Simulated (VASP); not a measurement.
Consider the following.

```yaml
crystal:
  lattice:
    - [1.98608, -3.43998, 0.00000]
    - [1.98608, 3.43998, 0.00000]
    - [0.00000, 0.00000, 5.44584]
  atoms:
    - { symbol: Mn, position: [0.00000, 0.00000, 0.50000], spin: 2.8 }
    - { symbol: Mn, position: [0.00000, 0.00000, 0.00000], spin: 2.8 }
    - { symbol: Sb, position: [0.33333, 0.66667, 0.25000], spin: -0.1 }
    - { symbol: Sb, position: [0.66667, 0.33333, 0.75000], spin: -0.1 }
```

Method: AM05 GGA, VASP's PBE PAW potentials (set 64) (plane waves; VASP). Run with 520 eV cut-off, 10×10×7 Γ-centred mesh, tetrahedra with Blöchl corrections, potentials Mn_pv Sb.

The cores are frozen, which limits the accuracy of field gradients.

Give the principal components of the electric field gradient (V/Å²) and the asymmetry η at each nucleus.

```json
[
 {"atom": "Mn1", "Vxx": "27.1", "Vyy": "27.1", "Vzz": "-54.2", "η": "0.00"},
 {"atom": "Mn2", "Vxx": "27.1", "Vyy": "27.1", "Vzz": "-54.2", "η": "0.00"},
 {"atom": "Sb3", "Vxx": "-31.3", "Vyy": "-31.3", "Vzz": "62.6", "η": "0.00"},
 {"atom": "Sb4", "Vxx": "-31.3", "Vyy": "-31.3", "Vzz": "62.6", "η": "0.00"}
]
```

The compound is MnSb in the NiAs type structure. It was relaxed first, which changed the volume by -13 %.
